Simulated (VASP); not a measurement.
# K3NaSe2O8 (P-3m1) in VASP: single point with PBEsol

Aim: the single point of K3NaSe2O8 with PBEsol.

All numbers are computed with VASP 6.6.1; they aren't measurements. Logs are shortened: lines on timing, memory, paths and dates and some standing lists are left out, and cuts for length are marked.

## Step 1: The cell of the first run

Symmetry: P-3m1, No. 164, trigonal system. The conventional cell has a = 5.743 Å, b = 5.743 Å, c = 7.390 Å, α = 90.00°, β = 90.00°, γ = 120.00°. Within 3.7 Å of K (site symmetry -3m) lie 12 O at 2.84 to 3.32 Å and 6 Se at 3.69 Å and 2 Na at 3.70 Å. K (site symmetry 3m) has 10 O at 2.50 to 3.07 Å and 1 Se at 3.25 Å within 3.3 Å. Na (site symmetry -3m) has 6 O at 2.31 Å within 3.1 Å. Within 2.2 Å of Se (site symmetry 3m) lie 4 O at 1.63 to 1.66 Å. O (site symmetry 3m) has 1 Se at 1.63 Å within 2.2 Å. Within 2.2 Å of O (site symmetry m) lie 1 Se at 1.66 Å.

## Step 2: Single point, PBEsol

Input file INCAR:

```
  PREC = Accurate
  ENCUT = 520
  EDIFF = 1E-6
  ISMEAR = -1
  SIGMA = 0.1
  LREAL = False
  LASPH = True
  NELM = 100
  ALGO = Normal
  ISIF = 2
  LWAVE = False
  LCHARG = False
  GGA = PS
  NBANDS = 60
```

Input file KPOINTS:

```
Automatic mesh
0
Gamma
  6 6 4
```

Input file POSCAR:

```
K3NaSe2O8
1.0
    2.8717135517      4.9739537764      0.0000000000
   -2.8717135517      4.9739537764      0.0000000000
    0.0000000000      0.0000000000      7.3904880000
K Na Se O
3 1 2 8
Direct
    0.0000000000      0.0000000000      0.0000000000
    0.6666666667      0.6666666667      0.6578598928
    0.3333333333      0.3333333333      0.3421401072
    0.0000000000      0.0000000000      0.5000000000
    0.6666666667      0.6666666667      0.2176179597
    0.3333333333      0.3333333333      0.7823820403
    0.6666666667      0.6666666667     -0.0033962969
    0.3333333333      0.3333333333      1.0033962969
    0.8219708146      0.3560583708      0.2996415354
    0.8219708146      0.8219708146      0.2996415354
    0.3560583708      0.8219708146      0.2996415354
    0.1780291854      0.6439416292      0.7003584646
    0.6439416292      0.1780291854      0.7003584646
    0.1780291854      0.1780291854      0.7003584646
```

Potentials or basis: VASP PAW PBE potentials, release 64 (K_sv, Na_pv, Se, O).

Run with:

```sh
$ cat potpaw_PBE.64/K_sv/POTCAR potpaw_PBE.64/Na_pv/POTCAR potpaw_PBE.64/Se/POTCAR potpaw_PBE.64/O/POTCAR > POTCAR
$ mpirun -np 1 vasp_std > vasp.out
```

OUTCAR:

```text
PREC = Accurate
   ENCUT = 520
   EDIFF = 1E-6
   ISMEAR = -1
   LREAL = False
   LASPH = True
   NELM = 100
   ISIF = 2
   GGA = PS

 ion  position               nearest neighbor table
   1  0.000  0.000  0.000-   9 2.84  11 2.84  12 2.84  13 2.84  10 2.84  14 2.84
   2  0.667  0.667  0.658-   7 2.50   5 3.25
   3  0.333  0.333  0.342-   8 2.50   6 3.25
   4  0.000  0.000  0.500-   9 2.31  11 2.31  12 2.31  13 2.31  10 2.31  14 2.31
   5  0.667  0.667  0.218-   7 1.63  10 1.66   9 1.66  11 1.66   2 3.25
   6  0.333  0.333  0.782-   8 1.63  14 1.66  13 1.66  12 1.66   3 3.25
   7  0.667  0.667  0.997-   5 1.63   2 2.50
   8  0.333  0.333  0.003-   6 1.63   3 2.50
   9  0.822  0.356  0.300-   5 1.66   4 2.31   1 2.84
  10  0.822  0.822  0.300-   5 1.66   4 2.31   1 2.84
  11  0.356  0.822  0.300-   5 1.66   4 2.31   1 2.84
  12  0.178  0.644  0.700-   6 1.66   4 2.31   1 2.84
  13  0.644  0.178  0.700-   6 1.66   4 2.31   1 2.84
  14  0.178  0.178  0.700-   6 1.66   4 2.31   1 2.84

  LATTYP: Found a hexagonal cell.
 ALAT       =     5.7434271035
 C/A-ratio  =     1.2867731873

  Lattice vectors:

 A1 = (   2.8717135517,  -4.9739537764,   0.0000000000)
 A2 = (   2.8717135517,   4.9739537764,   0.0000000000)
 A3 = (   0.0000000000,   0.0000000000,   7.3904880000)

Analysis of symmetry for initial positions (statically):
=====================================================================
 Subroutine PRICEL returns:
 Original cell was already a primitive cell.

 Routine SETGRP: Setting up the symmetry group for a
 hexagonal supercell.

 Subroutine GETGRP returns: Found 12 space group operations
 (whereof 12 operations were pure point group operations)
 out of a pool of 24 trial point group operations.

The static configuration has the point symmetry D_3d.

Analysis of symmetry for dynamics (positions and initial velocities):
=====================================================================
 Subroutine PRICEL returns:
 Original cell was already a primitive cell.

 Routine SETGRP: Setting up the symmetry group for a
 hexagonal supercell.

 Subroutine GETGRP returns: Found 12 space group operations
 (whereof 12 operations were pure point group operations)
 out of a pool of 24 trial point group operations.

The dynamic configuration has the point symmetry D_3d.

 Subroutine INISYM returns: Found 12 space group operations
 (whereof 12 operations are pure point group operations),
 and found     1 'primitive' translations

----------------------------------------------------------------------------------------

                                     Primitive cell

  volume of cell :     211.1281

  direct lattice vectors                    reciprocal lattice vectors
     2.871713552  4.973953776  0.000000000     0.174112073  0.100523652  0.000000000
    -2.871713552  4.973953776  0.000000000    -0.174112073  0.100523652  0.000000000
     0.000000000  0.000000000  7.390488000     0.000000000  0.000000000  0.135309062

  length of vectors
     5.743427103  5.743427103  7.390488000     0.201047305  0.201047305  0.135309062

  position of ions in fractional coordinates (direct lattice)
     0.000000000  0.000000000  0.000000000
     0.666666667  0.666666667  0.657859893
     0.333333333  0.333333333  0.342140107
     0.000000000  0.000000000  0.500000000
     0.666666667  0.666666667  0.217617960
     0.333333333  0.333333333  0.782382040
     0.666666667  0.666666667  0.996603703
     0.333333333  0.333333333  0.003396297
     0.821970815  0.356058371  0.299641535
     0.821970815  0.821970815  0.299641535
     0.356058371  0.821970815  0.299641535
     0.178029185  0.643941629  0.700358465
     0.643941629  0.178029185  0.700358465
     0.178029185  0.178029185  0.700358465

  ion indices of the primitive-cell ions
   primitive index   ion index
                 1           1
                 2           2
                 3           3
                 4           4
                 5           5
                 6           6
                 7           7
                 8           8
                 9           9
                10          10
                11          11
                12          12
                13          13
                14          14

----------------------------------------------------------------------------------------

 KPOINTS: Automatic mesh

Automatic generation of k-mesh.
 Grid dimensions read from file:
 generate k-points for:    6    6    4

 Generating k-lattice:

  Cartesian coordinates                     Fractional coordinates (reciprocal lattice)
     0.029018679  0.016753942  0.000000000     0.166666667  0.000000000  0.000000000
    -0.029018679  0.016753942  0.000000000     0.000000000  0.166666667  0.000000000
     0.000000000  0.000000000  0.033827266     0.000000000  0.000000000  0.250000000

  Length of vectors
     0.033507884  0.033507884  0.033827266

  Shift w.r.t. Gamma in fractional coordinates (k-lattice)
     0.000000000  0.000000000  0.000000000

 Subroutine IBZKPT returns following result:
 ===========================================

 Found     24 irreducible k-points:

 Following reciprocal coordinates:
            Coordinates               Weight
  0.000000  0.000000  0.000000      1.000000
  0.166667  0.000000  0.000000      6.000000
  0.333333  0.000000  0.000000      6.000000
  0.500000  0.000000  0.000000      3.000000
  0.333333  0.166667  0.000000      6.000000
  0.500000  0.166667  0.000000     12.000000
[... 16 lines left out ...]
  0.500000  0.166667  0.500000     12.000000
 -0.333333  0.333333  0.500000      2.000000
   k-points           NKPTS =     24   k-points in BZ     NKDIM =     24   number of bands    NBANDS=     60
   number of dos      NEDOS =    301   number of ions     NIONS =     14
   total plane-waves  NPLWV = 129024
   dimension x,y,z NGX =    48 NGY =   48 NGZ =   56
   dimension x,y,z NGXF=    96 NGYF=   96 NGZF=  112
   ions per type =               3   1   2   8
   NGX,Y,Z   is equivalent  to a cutoff of  13.89, 13.89, 12.60 a.u.
   NGXF,Y,Z  is equivalent  to a cutoff of  27.79, 27.79, 25.19 a.u.
 SYSTEM =  unknown system
   PREC   = accura    normal or accurate (medium, high low for compatibility)
   ISTART =      0    job   : 0-new  1-cont  2-samecut
   ICHARG =      2    charge: 1-file 2-atom 10-const
   ISPIN  =      1    spin polarized calculation?
   LNONCOLLINEAR =      F non collinear calculations
   LSORBIT =      F    spin-orbit coupling
   LASPH  =      T    aspherical Exc in radial PAW
   ENCUT  =  520.0 eV  38.22 Ry    6.18 a.u.  10.68 10.68 13.74*2*pi/ulx,y,z
   NELM   =    100;   NELMIN=  2; NELMDL= -5     # of ELM steps
   EDIFF  = 0.1E-05   stopping-criterion for ELM
   LREAL  =      F    real-space projection
   EDIFFG = 0.1E-04   stopping-criterion for IOM
   NSW    =      0    number of steps for IOM
   IBRION =     -1    ionic relax: 0-MD 1-quasi-New 2-CG
   NFREE  =      0    steps in history (QN), initial steepest desc. (CG)
   ISIF   =      2    stress and relaxation
   ISYM   =      2    0-nonsym 1-usesym 2-fastsym
   POTIM  = 0.5000    time-step for ionic-motion
   TEBEG  =    0.0;   TEEND  =   0.0 temperature during run
   PSTRESS=    0.0 pullay stress
   NELECT =      94.0000    total number of electrons
   NUPDOWN=      -1.0000    fix difference up-down
   EMIN   =  10.00;   EMAX   =-10.00  energy-range for DOS
   EFERMI =   0.00;   METHOD = LEGACY
   ISMEAR =    -1;   SIGMA  =   0.10  broadening in eV -4-tet -1-fermi 0-gaus
   EFERMI_NEDOS =   21; number of points for ismear=-14 and -15
   IALGO  =     38    algorithm
   IMIX   =      4    mixing-type and parameters
     AMIX     =   0.40;   BMIX     =  1.00
     AMIX_MAG =   1.60;   BMIX_MAG =  1.00
  volume/ion in A,a.u.               =      15.08       101.77
  Fermi-wavevector in a.u.,A,eV,Ry     =   1.250073  2.362296 21.261594  1.562683
  Thomas-Fermi vector in A             =   2.384084
   LORBIT       =      0    0 simple, 1 ext, 2 COOP (PROOUT), +10 PAW based schemes
   GGA     = PS    functional components
   LHFCALC =     F    Hartree Fock is set to
   AEXX    =    0.0000 exact exchange contribution
   IVDW    =     0    specifies the selected vdW correction
   LEPSILON=     F    determine dielectric tensor
   LRPA    =     F    only Hartree local field effects (RPA)
 non-spin polarized calculation
  energy-cutoff  :      520.00
  volume of cell :      211.13
 maximum number of plane-waves:      5718
 NGX is ok and might be reduce to    48
   NGX = 21   NGY = 21   NGZ = 27

 number of electron      94.0000006 magnetization

 Free energy of the ion-electron system (eV)
  ---------------------------------------------------
  ext. energy  EPLUGINS =         0.00000000
  ---------------------------------------------------
  free energy    TOTEN  =       -74.03928638 eV

  energy without entropy =      -74.03928637  energy(sigma->0) =      -74.03928637

 E-fermi :   1.9400     XC(G=0):  -9.4741

 val. band max:       -0.2115569344   @ k =   0.0000   0.0000   0.0000
 cond. band min:       3.6664150415   @ k =   0.0000   0.0000   0.0000
 fundamental gap:      3.8779719759
 Fermi energy:         1.9400131446

 k-point     1 :       0.0000    0.0000    0.0000
  band No.  band energies     occupation
      1     -27.1168      2.00000
      2     -27.0937      2.00000
      3     -26.8276      2.00000
      4     -20.9951      2.00000
      5     -20.9921      2.00000
      6     -20.4935      2.00000
[... 1477 lines left out ...]
     58       8.8369      0.00000
     59       9.1742      0.00000
 [bands above 59 left out]

------------------------ aborting loop because EDIFF is reached ----------------------------------------

  FORCE on cell =-STRESS in cart. coord.  units (eV):
  Direction    XX          YY          ZZ          XY          YZ          ZX
  --------------------------------------------------------------------------------------
  -------------------------------------------------------------------------------------
  Total        3.9532196      3.9532196      4.0503800      0.0000000      0.0000000      0.0000000
  in kB       29.9996055     29.9996055     30.7369225      0.0000000      0.0000000      0.0000000
  external PRESSURE =      30.2453778 kB  Pullay stress =       0.0000000 kB

 VOLUME and BASIS-vectors are now :
 -----------------------------------------------------------------------------
  energy-cutoff  :      520.00
  volume of cell :      211.13
      direct lattice vectors                 reciprocal lattice vectors
     2.871713552  4.973953776  0.000000000     0.174112073  0.100523652  0.000000000
    -2.871713552  4.973953776  0.000000000    -0.174112073  0.100523652  0.000000000
     0.000000000  0.000000000  7.390488000     0.000000000  0.000000000  0.135309062

 POSITION                                       TOTAL-FORCE (eV/Angst)
 -----------------------------------------------------------------------------------
      0.00000      0.00000      0.00000         0.000000      0.000000      0.000000
      0.00000      6.63194      4.86191         0.000000     -0.000000     -0.011694
      0.00000      3.31597      2.52858         0.000000      0.000000      0.011694
      0.00000      0.00000      3.69524         0.000000      0.000000      0.000000
      0.00000      6.63194      1.60830         0.000000      0.000000      0.023921
      0.00000      3.31597      5.78219         0.000000      0.000000     -0.023921
      0.00000      6.63194      7.36539         0.000000     -0.000000     -0.380993
      0.00000      3.31597      0.02510         0.000000      0.000000      0.380993
      1.33797      5.85946      2.21450         0.257911     -0.148905      0.118134
      0.00000      8.17689      2.21450         0.000000      0.297810      0.118134
     -1.33797      5.85946      2.21450        -0.257911     -0.148905      0.118134
     -1.33797      4.08844      5.17599        -0.257911      0.148905     -0.118134
      1.33797      4.08844      5.17599         0.257911      0.148905     -0.118134
      0.00000      1.77102      5.17599         0.000000     -0.297810     -0.118134
 -----------------------------------------------------------------------------------
    total drift:                               -0.000000      0.000000      0.000000

  FREE ENERGIE OF THE ION-ELECTRON SYSTEM (eV)
  ---------------------------------------------------
  free  energy   TOTEN  =       -74.0392863754 eV

  energy  without entropy=      -74.0392863723  energy(sigma->0) =      -74.03928637
```

Run time: 8.2 min. Hardware: 1 thread of Intel Xeon Platinum 8259CL at 2.50GHz (Skylake/Cascade Lake), shared host; peak memory 0.5 GiB.

What came out:

```
Free energy            : -74.0393 eV
Pressure               : 3.0 GPa
Largest force          : 0.381 eV/Å
Band gap on the k mesh : 3.88 eV
```

Forces in eV/Å, atoms in the order of the input:
```
K    0.000  0.000  0.000
K    0.000  0.000 -0.012
K    0.000  0.000  0.012
Na   0.000  0.000  0.000
Se   0.000  0.000  0.024
Se   0.000  0.000 -0.024
O    0.000  0.000 -0.381
O    0.000  0.000  0.381
O    0.258 -0.149  0.118
O    0.000  0.298  0.118
O   -0.258 -0.149  0.118
O   -0.258  0.149 -0.118
O    0.258  0.149 -0.118
O    0.000 -0.298 -0.118
```

Levels at points of the mesh, in eV from the valence-band top:
```tsv
k point	band 43	band 44	band 45	band 46	band 47	band 48	band 49	band 50	band 51	band 52
(0.00, 0.00, 0.00)	-0.16	-0.14	-0.14	-0.10	0.00	3.88	5.02	7.05	7.05	7.07
(0.50, 0.00, 0.00)	-0.48	-0.38	-0.23	-0.23	-0.05	5.12	5.30	7.41	7.64	7.69
(0.00, 0.00, 0.50)	-0.31	-0.10	-0.07	-0.07	0.00	4.56	4.64	7.20	7.44	7.44
(0.50, 0.00, 0.50)	-0.44	-0.43	-0.27	-0.25	-0.10	5.28	5.35	7.10	7.69	7.84
```

Caveat: the cell stands under pressure; the PAW data sets were made with another functional, which shifts forces and pressure a little. A k mesh can miss the band edges.
